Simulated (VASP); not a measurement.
Given:

```
PtTl
1.0
    6.46587     0.00000     0.00000
   -3.23293     5.59961     0.00000
    0.00000     0.00000     3.97427
Tl Pt
3 3
Cartesian
  3.23293   0.00000   0.00000
  1.61647   2.79980   0.00000
  4.84940   2.79980   0.00000
  6.46587   0.00000   0.00000
  0.00000   3.73307   1.98714
  3.23294   1.86653   1.98714
```

The numbers are results of r2SCAN meta-GGA, VASP's PBE PAW potentials (set 64) (plane waves; VASP), not measurements. Numerical set-up: 400 eV cut-off, 6×6×9 Γ-centred mesh, tetrahedra with Blöchl corrections, potentials Tl_d Pt.

The cores are frozen, which limits the accuracy of field gradients.

Q: Give the principal components of the electric field gradient (V/Å²) and the asymmetry η at each nucleus.

A: 
| atom | Vyy | Vxx | Vzz | η |
|---|---|---|---|---|
| Tl1 | -229.9 | -145.1 | 375.1 | 0.23 |
| Tl2 | -229.9 | -145.1 | 375.1 | 0.23 |
| Tl3 | -229.9 | -145.1 | 375.1 | 0.23 |
| Pt4 | 11.1 | 11.1 | -22.2 | 0.00 |
| Pt5 | 50.0 | 50.0 | -100.0 | 0.00 |
| Pt6 | 50.0 | 50.0 | -100.0 | 0.00 |

The cell is hypothetical. It started from a TlPt entry (P6/mmm) of the Crystallography Open Database that has Tl on the kagome sites, where the CoSn type of real PtTl has Pt. Relaxation changed the volume by +14 % and the shape strongly: a went from 5.605 to 6.466 Å and c from 4.639 to 3.974 Å. The field gradients belong to this cell, not to real PtTl.
